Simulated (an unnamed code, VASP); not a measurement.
# Te2Pd: VASP beside the unnamed code, part 2 of 2

Aim: how closely do two programs agree when they are given the same cell, functional and k mesh? The cell is taken from a series of runs on this material, whose earlier steps may have relaxed, scaled, displaced or heated it; both programs get it as it stands.

VASP 6.6.1 and the unnamed code.

So far: The structure; the unnamed code: zone-centre phonons, PBEsol.

### Step 3. VASP: zone-centre phonons, PBEsol

Level of this step: PBEsol; plane waves and PAW (Pd, Te) (VASP).

The same cell, functional, mesh and smearing now go to VASP, with its own data sets.

Lines of VASP's logs that name or quote its potential files are left out.

INCAR reads:

```
SYSTEM = Te2Pd
PREC = Accurate
ENCUT = 500
EDIFF = 1E-08
NELM = 120
ISMEAR = 0
SIGMA = 0.02
LREAL = .FALSE.
ALGO = Normal
GGA = PS
NBANDS = 17
LASPH = .TRUE.
LORBIT = 11
LWAVE = .FALSE.
LCHARG = .FALSE.
ISIF = 2
IBRION = 8
GGA_COMPAT = .FALSE.
EFERMI = MIDGAP
NELMDL = -8
KPAR = 2
```

POSCAR reads:

```
Te2Pd
1.0
    3.9247204858      0.0000000000      0.0000000000
   -1.9623602429      3.4332400439      0.0000000000
    0.0000000000      0.0000000000     30.4240000000
Pd Te
1 2
Direct
    0.0000000000      0.0000000000      0.3286878780
    0.3321669566      0.6643339132      0.3739460892
    0.6678330434      0.3356660868      0.2834296668
```

KPOINTS reads:

```
Automatic mesh
0
Gamma
12 12 1
0 0 0
```

PAW data sets: Pd and Te (PBE family, release 64).

Launch:

```
$ mpirun -np 2 vasp_std
```

Numbers of over 12 decimals in the logs are rounded to 6 here.

Log:

```text
[banner, memory and clock lines left out]
running    2 mpi-ranks, on    1 nodes
 distrk:  each k-point on    1 cores,    2 groups
 distr:  one band on    1 cores,    1 groups

 POSCAR found type information on POSCAR PdTe
 POSCAR found :  2 types and       3 ions
|                                                                             |
|               ----> ADVICE to this user running VASP <----                  |
|                                                                             |
|     You enforced a specific xc type in the INCAR file but a different       |
|     [... a line on the potential file left out ...]
|     I HOPE YOU KNOW WHAT YOU ARE DOING!                                     |
|                                                                             |

 LDA part: xc-table for (Slater+PW92), standard interpolation
 POSCAR, INCAR and KPOINTS ok, starting setup
 FFT: planning ... GRIDC
 FFT: planning ... GRID_SOFT
 FFT: planning ... GRID
 WAVECAR not read
 entering main loop
       N       E                     dE             d eps       ncg     rms          rms(c)
DAV:   1     0.158280367619E+03    0.15828E+03   -0.62703E+03  1462   0.850E+02
DAV:   2     0.148654814787E+01   -0.15679E+03   -0.14762E+03  2269   0.153E+02
DAV:   3    -0.138206535116E+02   -0.15307E+02   -0.15086E+02  1745   0.592E+01
DAV:   4    -0.141482713622E+02   -0.32762E+00   -0.32736E+00  2311   0.100E+01
DAV:   5    -0.141517184308E+02   -0.34471E-02   -0.34470E-02  2278   0.994E-01
DAV:   6    -0.141518005879E+02   -0.82157E-04   -0.82157E-04  2331   0.971E-02
DAV:   7    -0.141518032680E+02   -0.26801E-05   -0.26800E-05  2339   0.159E-02
DAV:   8    -0.141518033745E+02   -0.10651E-06   -0.10648E-06  2374   0.221E-03    0.111E+01
DAV:   9    -0.138867257694E+02    0.26508E+00   -0.32070E+00  1487   0.182E+01    0.710E+00
DAV:  10    -0.137588516623E+02    0.12787E+00   -0.16506E+00  1727   0.144E+01    0.337E+00
DAV:  11    -0.136522683400E+02    0.10658E+00   -0.25257E-01  1904   0.558E+00    0.731E-01
DAV:  12    -0.136487343787E+02    0.35340E-02   -0.37725E-02  1946   0.151E+00    0.278E-01
DAV:  13    -0.136487402148E+02   -0.58361E-05   -0.20290E-03  1936   0.325E-01    0.194E-01
DAV:  14    -0.136487672206E+02   -0.27006E-04   -0.29731E-04  1889   0.131E-01    0.883E-02
[...]
DAV:  25    -0.136490274442E+02   -0.48530E-06   -0.23080E-09  1654   0.316E-04    0.128E-03
DAV:  26    -0.136490283390E+02   -0.89478E-06   -0.10398E-08  1444   0.662E-04    0.255E-04
DAV:  27    -0.136490286653E+02   -0.32630E-06   -0.90673E-10  1549   0.165E-04    0.255E-04
DAV:  28    -0.136490289584E+02   -0.29311E-06   -0.44113E-09  1424   0.485E-04    0.220E-04
DAV:  29    -0.136490290234E+02   -0.64977E-07    0.30234E-10  1605   0.129E-04    0.151E-04
DAV:  30    -0.136490290965E+02   -0.73110E-07   -0.59394E-11  1254   0.101E-04    0.513E-05
DAV:  31    -0.136490291112E+02   -0.14717E-07    0.49897E-10  1460   0.598E-05    0.129E-05
DAV:  32    -0.136490291180E+02   -0.67653E-08    0.54027E-10  1279   0.347E-05
   1 F= -.13649029E+02 E0= -.13649029E+02  d E =-.380722E-07
 Linear response reoptimize wavefunctions to high precision
DAV:   1    -0.136490291183E+02   -0.33947E-09    0.58061E-10  1492   0.121E-05
DAV:   2    -0.136490291183E+02   -0.17280E-10    0.57841E-10  1377   0.251E-06
 Linear response DOF=           6
 Linear response progress:
  Degree of freedom:   1/  6
       N       E                     dE             d eps       ncg     rms          rms(c)
RMM:   1    -0.256578976878E+00   -0.25658E+00   -0.25249E-01  2628   0.342E+00
RMM:   2    -0.253498613816E+00    0.30804E-02   -0.66095E-03  2255   0.511E-01    0.185E-01
RMM:   3    -0.253578080498E+00   -0.79467E-04   -0.28360E-04  2197   0.115E-01    0.111E-01
RMM:   4    -0.254170303614E+00   -0.59222E-03   -0.57356E-04  2289   0.136E-01    0.204E-02
RMM:   5    -0.254074804288E+00    0.95499E-04   -0.22979E-05  2306   0.319E-02    0.103E-02
RMM:   6    -0.254030133400E+00    0.44671E-04   -0.89653E-06  2365   0.166E-02    0.173E-03
RMM:   7    -0.254028623906E+00    0.15095E-05   -0.84975E-07  2505   0.558E-03    0.147E-03
RMM:   8    -0.254021745288E+00    0.68786E-05   -0.54771E-08  2530   0.127E-03    0.933E-04
RMM:   9    -0.254010536532E+00    0.11209E-04   -0.73411E-08  2520   0.159E-03    0.219E-04
RMM:  10    -0.254011616887E+00   -0.10804E-05   -0.35273E-09  2553   0.419E-04    0.627E-05
RMM:  11    -0.254012239779E+00   -0.62289E-06   -0.87292E-10  2639   0.130E-04    0.108E-05
RMM:  12    -0.254012260579E+00   -0.20799E-07    0.75007E-11  2634   0.345E-05    0.355E-06
RMM:  13    -0.254012292501E+00   -0.31923E-07    0.85192E-10  2660   0.130E-05    0.370E-06
RMM:  14    -0.254012267644E+00    0.24857E-07   -0.71021E-10  2629   0.746E-06    0.963E-07
RMM:  15    -0.254012258048E+00    0.95958E-08    0.87480E-10  2437   0.509E-06    0.216E-07
 first order change of Fermi-energy   0.12965E-02
 force on displaced ion       1 direction 1 : -11.499   0.000   0.000
 Linear response progress:
  Degree of freedom:   2/  6
       N       E                     dE             d eps       ncg     rms          rms(c)
RMM:   1    -0.256571461362E+00   -0.25657E+00   -0.25158E-01  2670   0.342E+00
RMM:   2    -0.253530790682E+00    0.30407E-02   -0.65755E-03  2263   0.511E-01    0.185E-01
[...]
RMM:  14    -0.254038359926E+00   -0.39672E-07   -0.63519E-09  2737   0.133E-05    0.262E-06
RMM:  15    -0.254038329725E+00    0.30201E-07   -0.16604E-09  2583   0.657E-06    0.148E-06
RMM:  16    -0.254038318879E+00    0.10846E-07   -0.40230E-09  2508   0.597E-06    0.543E-07
RMM:  17    -0.254038319714E+00   -0.83549E-09   -0.29872E-09  2041   0.455E-06    0.299E-07
 first order change of Fermi-energy   0.30961E-02
 force on displaced ion       1 direction 2 :  -0.000 -11.383   0.093
 Linear response progress:
  Degree of freedom:   3/  6
       N       E                     dE             d eps       ncg     rms          rms(c)
RMM:   1    -0.278749627103E+00   -0.27875E+00   -0.25309E-01  2740   0.342E+00
RMM:   2    -0.275330743337E+00    0.34189E-02   -0.67763E-03  2268   0.542E-01    0.190E-01
RMM:   3    -0.275355491775E+00   -0.24748E-04   -0.33692E-04  2274   0.135E-01    0.110E-01
RMM:   4    -0.275866909206E+00   -0.51142E-03   -0.68815E-04  2496   0.152E-01    0.258E-02
RMM:   5    -0.275831047673E+00    0.35862E-04   -0.31297E-05  2536   0.310E-02    0.154E-02
RMM:   6    -0.275782768930E+00    0.48279E-04   -0.12153E-05  2466   0.195E-02    0.583E-03
RMM:   7    -0.275761803041E+00    0.20966E-04   -0.17493E-06  2519   0.757E-03    0.165E-03
RMM:   8    -0.275745095165E+00    0.16708E-04   -0.37347E-07  2590   0.314E-03    0.362E-04
RMM:   9    -0.275744963803E+00    0.13136E-06   -0.17198E-08  2604   0.705E-04    0.287E-04
RMM:  10    -0.275745489255E+00   -0.52545E-06   -0.16756E-09  2635   0.214E-04    0.172E-04
RMM:  11    -0.275746111390E+00   -0.62214E-06   -0.59020E-09  2612   0.199E-04    0.491E-05
RMM:  12    -0.275746162190E+00   -0.50800E-07   -0.51248E-09  2675   0.870E-05    0.254E-05
RMM:  13    -0.275746158258E+00    0.39318E-08    0.24498E-08  2670   0.836E-05    0.248E-05
 first order change of Fermi-energy   0.41887E-03
 force on displaced ion       1 direction 3 :  -0.000   0.093 -11.796
 Linear response progress:
  Degree of freedom:   4/  6
       N       E                     dE             d eps       ncg     rms          rms(c)
RMM:   1    -0.420410989478E-01   -0.42041E-01    0.34353E-02  6078   0.105E+00
RMM:   2    -0.415987638089E-01    0.44234E-03   -0.20650E-03  4115   0.238E-01    0.716E-02
RMM:   3    -0.415673143326E-01    0.31449E-04   -0.97523E-05  4130   0.584E-02    0.462E-02
RMM:   4    -0.415268318580E-01    0.40482E-04   -0.15650E-05  4341   0.238E-02    0.127E-02
RMM:   5    -0.415180835644E-01    0.87483E-05   -0.11503E-06  4456   0.693E-03    0.346E-03
RMM:   6    -0.415135988582E-01    0.44847E-05   -0.17240E-07  4522   0.251E-03    0.908E-04
RMM:   7    -0.415132928929E-01    0.30597E-06   -0.10352E-08  4553   0.856E-04    0.566E-04
RMM:   8    -0.415130782314E-01    0.21466E-06   -0.92406E-09  4504   0.361E-04    0.219E-04
RMM:   9    -0.415129715216E-01    0.10671E-06   -0.20492E-09  4542   0.167E-04    0.273E-05
RMM:  10    -0.415129381593E-01    0.33362E-07    0.12205E-10  4598   0.609E-05    0.107E-05
RMM:  11    -0.415129401244E-01   -0.19651E-08   -0.68853E-10  4562   0.240E-05    0.671E-06
 first order change of Fermi-energy  -0.88828E-03
 force on displaced ion       2 direction 1 :  -6.421  -0.000   0.000
 Linear response progress:
  Degree of freedom:   5/  6
       N       E                     dE             d eps       ncg     rms          rms(c)
RMM:   1    -0.422858759386E-01   -0.42286E-01    0.34495E-02  3568   0.105E+00
RMM:   2    -0.417906279474E-01    0.49525E-03   -0.20575E-03  2401   0.241E-01    0.721E-02
RMM:   3    -0.417579696829E-01    0.32658E-04   -0.10115E-04  2386   0.596E-02    0.467E-02
RMM:   4    -0.417189836693E-01    0.38986E-04   -0.16221E-05  2516   0.240E-02    0.136E-02
RMM:   5    -0.417102004588E-01    0.87832E-05   -0.15235E-06  2571   0.803E-03    0.371E-03
RMM:   6    -0.417078745210E-01    0.23259E-05   -0.60793E-07  2634   0.390E-03    0.241E-03
RMM:   7    -0.417053735283E-01    0.25010E-05    0.83731E-09  2610   0.174E-03    0.626E-04
RMM:   8    -0.417051022414E-01    0.27129E-06   -0.37077E-08  2665   0.447E-04    0.342E-04
RMM:   9    -0.417049552771E-01    0.14696E-06    0.87589E-09  2633   0.239E-04    0.114E-04
RMM:  10    -0.417048853132E-01    0.69964E-07    0.12160E-08  2662   0.977E-05    0.213E-05
RMM:  11    -0.417048661774E-01    0.19136E-07    0.21344E-09  2665   0.428E-05    0.844E-06
RMM:  12    -0.417048727437E-01   -0.65662E-08    0.69524E-09  2664   0.166E-05    0.391E-06
 first order change of Fermi-energy  -0.58062E+00
 force on displaced ion       2 direction 2 :   0.000  -6.354   0.035
 Linear response progress:
  Degree of freedom:   6/  6
       N       E                     dE             d eps       ncg     rms          rms(c)
RMM:   1    -0.758976716401E-01   -0.75898E-01    0.35216E-02  3376   0.103E+00
RMM:   2    -0.751401431659E-01    0.75753E-03   -0.16538E-03  2439   0.229E-01    0.133E-01
RMM:   3    -0.750323148869E-01    0.10783E-03   -0.11783E-04  2541   0.598E-02    0.888E-02
RMM:   4    -0.749555668919E-01    0.76748E-04   -0.68945E-05  2637   0.392E-02    0.246E-02
RMM:   5    -0.749382452672E-01    0.17322E-04   -0.23828E-05  2606   0.228E-02    0.110E-02
RMM:   6    -0.749464192215E-01   -0.81740E-05   -0.37644E-06  2576   0.106E-02    0.709E-03
RMM:   7    -0.749509387039E-01   -0.45195E-05   -0.52919E-07  2639   0.396E-03    0.132E-03
RMM:   8    -0.749520914646E-01   -0.11528E-05   -0.27428E-07  2641   0.186E-03    0.113E-03
RMM:   9    -0.749524730795E-01   -0.38161E-06   -0.19960E-08  2642   0.141E-03    0.621E-04
RMM:  10    -0.749541673251E-01   -0.16942E-05    0.67991E-09  2627   0.404E-04    0.341E-04
RMM:  11    -0.749566132472E-01   -0.24459E-05    0.23802E-08  2589   0.368E-04    0.121E-04
RMM:  12    -0.749585040506E-01   -0.18908E-05    0.47746E-08  2683   0.327E-04    0.143E-04
RMM:  13    -0.749593813269E-01   -0.87728E-06   -0.78775E-08  2746   0.276E-04    0.428E-05
RMM:  14    -0.749595771396E-01   -0.19581E-06   -0.23439E-07  2735   0.569E-05    0.309E-05
RMM:  15    -0.749596328542E-01   -0.55715E-07   -0.13452E-07  2818   0.100E-04    0.140E-05
RMM:  16    -0.749596125396E-01    0.20315E-07   -0.12359E-07  2787   0.422E-05    0.249E-05
RMM:  17    -0.749596424280E-01   -0.29888E-07    0.34379E-08  2835   0.361E-05    0.499E-06
RMM:  18    -0.749596518961E-01   -0.94681E-08   -0.49272E-08  2701   0.170E-05    0.884E-06
 first order change of Fermi-energy  -0.18717E+00
 force on displaced ion       2 direction 3 :  -0.000   0.028  -7.708
 Linear response finished
```

Parts of OUTCAR (step 3):

```text
ion  position               nearest neighbor table
   1  0.000  0.000  0.329-   3 2.66   2 2.66   3 2.66   2 2.66   3 2.66   2 2.66
   2  0.332  0.664  0.374-   1 2.66   1 2.66   1 2.66   3 3.56   3 3.56   3 3.59
   3  0.668  0.336  0.283-   1 2.66   1 2.66   1 2.66   2 3.56   2 3.56   2 3.59

  LATTYP: Found a base centered orthorhombic cell.
 ALAT       =     3.9247204858
 B/A-ratio  =     1.7495462703
 C/A-ratio  =     7.7518896212

 Subroutine GETGRP returns: Found  4 space group operations
 (whereof  2 operations were pure point group operations)

The static configuration has the point symmetry C_1h.
 The point group associated with its full space group is C_2h.

 Found     43 irreducible k-points:

   k-points           NKPTS =     43   k-points in BZ     NKDIM =     43   number of bands    NBANDS=     17

   dimension x,y,z NGX =    30 NGY =   30 NGZ =  224
   dimension x,y,z NGXF=    60 NGYF=   60 NGZF=  448

   ENCUT  =  500.0 eV  36.75 Ry    6.06 a.u.   7.16  7.21 55.47*2*pi/ulx,y,z

   NELECT =      22.0000    total number of electrons

 k-points in reciprocal lattice and weights: Automatic mesh
   0.00000000  0.00000000  0.00000000       0.007
   0.08333333  0.00000000  0.00000000       0.028
   0.16666667  0.00000000  0.00000000       0.028
   0.25000000  0.00000000  0.00000000       0.028
   0.33333333  0.00000000  0.00000000       0.028
   0.41666667  0.00000000  0.00000000       0.028
   0.50000000  0.00000000  0.00000000       0.014
   0.00000000  0.08333333  0.00000000       0.014
   0.08333333  0.08333333  0.00000000       0.028
[...]
0.16666667  0.41666667  0.00000000       0.014
   0.00000000  0.50000000  0.00000000       0.007

 average (electrostatic) potential at core
       1 -83.8507       2 -96.8370       3 -96.8370

  Total        0.4306026      0.1236061     -0.0084571      0.0000000      0.0003064      0.0000000
  in kB        1.6828990      0.4830824     -0.0330522      0.0000000      0.0011974      0.0000000
  external PRESSURE =       0.7109764 kB  Pullay stress =       0.0000000 kB

  energy-cutoff  :      500.00
  volume of cell :      409.95
      direct lattice vectors                 reciprocal lattice vectors
     3.924720486  0.000000000  0.000000000     0.254795215  0.145635025  0.000000000
    -1.962360243  3.433240044  0.000000000     0.000000000  0.291270050  0.000000000
     0.000000000  0.000000000 30.424000000     0.000000000  0.000000000  0.032868788

 POSITION                                       TOTAL-FORCE (eV/Angst)
 -----------------------------------------------------------------------------------
      0.00000      0.00000     10.00000         0.000000      0.000000      0.000000
      0.00000      2.28082     11.37694         0.000000     -0.000055     -0.000195
      1.96236      1.15242      8.62306         0.000000      0.000055      0.000195
 -----------------------------------------------------------------------------------
    total drift:                                0.000000      0.000000     -0.000076

 Eigenvectors and eigenvalues of the dynamical matrix
 ----------------------------------------------------

   1 f  =    6.201389 THz    38.964477 2PiTHz  206.856074 cm-1    25.646873 meV
             X         Y         Z           dx          dy          dz
      0.000000  0.000000 10.000000     0.000000    0.177775   -0.820969
      0.000000  2.280818 11.376936    -0.000000   -0.081315    0.374954
      1.962360  1.152422  8.623064    -0.000000   -0.081315    0.374954

   2 f  =    6.118907 THz    38.446226 2PiTHz  204.104764 cm-1    25.305754 meV
             X         Y         Z           dx          dy          dz
      0.000000  0.000000 10.000000     0.839854    0.000000    0.000000
      0.000000  2.280818 11.376936    -0.383827   -0.000000   -0.000000
      1.962360  1.152422  8.623064    -0.383827   -0.000000   -0.000000

   3 f  =    6.083500 THz    38.223755 2PiTHz  202.923702 cm-1    25.159321 meV
             X         Y         Z           dx          dy          dz
      0.000000  0.000000 10.000000     0.000000   -0.820697   -0.177754
      0.000000  2.280818 11.376936    -0.000000    0.375252    0.081338
      1.962360  1.152422  8.623064    -0.000000    0.375252    0.081338

   4 f  =    4.268982 THz    26.822805 2PiTHz  142.397911 cm-1    17.655083 meV
             X         Y         Z           dx          dy          dz
      0.000000  0.000000 10.000000    -0.000000    0.000000    0.000000
      0.000000  2.280818 11.376936     0.000000   -0.005110    0.707088
      1.962360  1.152422  8.623064    -0.000000    0.005110   -0.707088

   5 f  =    3.683081 THz    23.141477 2PiTHz  122.854342 cm-1    15.231990 meV
             X         Y         Z           dx          dy          dz
      0.000000  0.000000 10.000000     0.000000    0.000000   -0.000000
      0.000000  2.280818 11.376936    -0.707107   -0.000000    0.000000
      1.962360  1.152422  8.623064     0.707107    0.000000   -0.000000

   6 f  =    3.661795 THz    23.007736 2PiTHz  122.144333 cm-1    15.143960 meV
             X         Y         Z           dx          dy          dz
      0.000000  0.000000 10.000000     0.000000    0.000000    0.000000
      0.000000  2.280818 11.376936     0.000000   -0.707088   -0.005110
      1.962360  1.152422  8.623064    -0.000000    0.707088    0.005110

   7 f/i=    0.000883 THz     0.005551 2PiTHz    0.029467 cm-1     0.003653 meV
             X         Y         Z           dx          dy          dz
      0.000000  0.000000 10.000000    -0.000000   -0.149795    0.521510
      0.000000  2.280818 11.376936    -0.000000   -0.164025    0.570868
      1.962360  1.152422  8.623064    -0.000000   -0.164025    0.570868

   8 f/i=    0.002410 THz     0.015141 2PiTHz    0.080383 cm-1     0.009966 meV
             X         Y         Z           dx          dy          dz
      0.000000  0.000000 10.000000     0.542813   -0.000000    0.000000
      0.000000  2.280818 11.376936     0.593866   -0.000000    0.000000
      1.962360  1.152422  8.623064     0.593866   -0.000000    0.000000

   9 f/i=    0.003927 THz     0.024673 2PiTHz    0.130986 cm-1     0.016240 meV
             X         Y         Z           dx          dy          dz
      0.000000  0.000000 10.000000    -0.000000    0.521932    0.149799
      0.000000  2.280818 11.376936    -0.000000    0.570675    0.164024
      1.962360  1.152422  8.623064    -0.000000    0.570675    0.164024

 ELASTIC MODULI CONTR FROM IONIC RELAXATION (kBar)
 Direction    XX          YY          ZZ          XY          YZ          ZX
 --------------------------------------------------------------------------------
 XX        -130.2414    -62.8042   -116.3322     -0.0000     61.1766      0.0000
 YY         -62.8042   -126.6853   -115.8558      0.0000    -58.2664     -0.0000
 ZZ        -116.3322   -115.8558   -140.9531      0.0000      0.2364     -0.0000
 XY          -0.0000      0.0000      0.0000    -42.1849      0.0000     63.1973
 YZ          61.1766    -58.2664      0.2364      0.0000   -108.6418     -0.0000
 ZX           0.0000     -0.0000     -0.0000     63.1973     -0.0000    -94.6762
 --------------------------------------------------------------------------------
```

### Step 4. Side by side

Known differences besides the potentials themselves: the unnamed code cuts the interaction across the vacuum, VASP repeats the sheet without a dipole correction; the data sets hold 50 valence electrons in the unnamed code (on its PAW soft_1 files) and 22 in VASP; the cutoff is 420 eV in the unnamed code and 500 eV in VASP; the unnamed code makes its cores anew for this functional, VASP keeps those of its PBE data sets. Total energies have different zeros and are not compared.

The two programs side by side:

```
             quantity  unnamed  VASP  difference
optical mode 1 (cm⁻¹)   122.2  122.1     +0.08 %
optical mode 2 (cm⁻¹)   122.9  122.9     +0.05 %
optical mode 3 (cm⁻¹)   142.1  142.4     -0.23 %
optical mode 4 (cm⁻¹)   203.2  202.9     +0.16 %
optical mode 5 (cm⁻¹)   204.5  204.1     +0.18 %
optical mode 6 (cm⁻¹)   206.9  206.9     +0.00 %
```

Modes are paired by rising frequency, not by their patterns, so a pair may set unlike modes beside each other; they are those without the splitting of longitudinal modes. Where the cell holds vacuum, a pressure given here is an average over it and none of the material.

### Step 5. Results

```json
{"r.m.s. difference of the optical zone-centre modes, each program's sorted by frequency (zone-centre phonons, PBEsol)": "0.25 cm⁻¹"}
```

What this shows: The r.m.s. difference of the optical zone-centre modes, each program's sorted by frequency is 0.25 cm⁻¹ (zone-centre phonons, PBEsol). The data sets hold unlike numbers of valence electrons (50 in the unnamed code and 22 in VASP), so part of the differences may come from the potentials. Such differences can come from data sets, numerical settings and the points named under the comparisons, not from the functional's error against experiment.

[Lines on the potential files, build, host, timing and source positions are cut from VASP's logs without a mark.]

[Logs are printed without paths, hosts, clocks, repeated set-up lines and the standing remarks that a program may print on its own settings, such as how far it seeks lower states.]

[Hosts, paths, dates, database ids (printed as entryN), source tags and the programs' standing remarks are cut or masked in the printed files.]

[VASP runs that did not converge can be left out without a line of their own.]
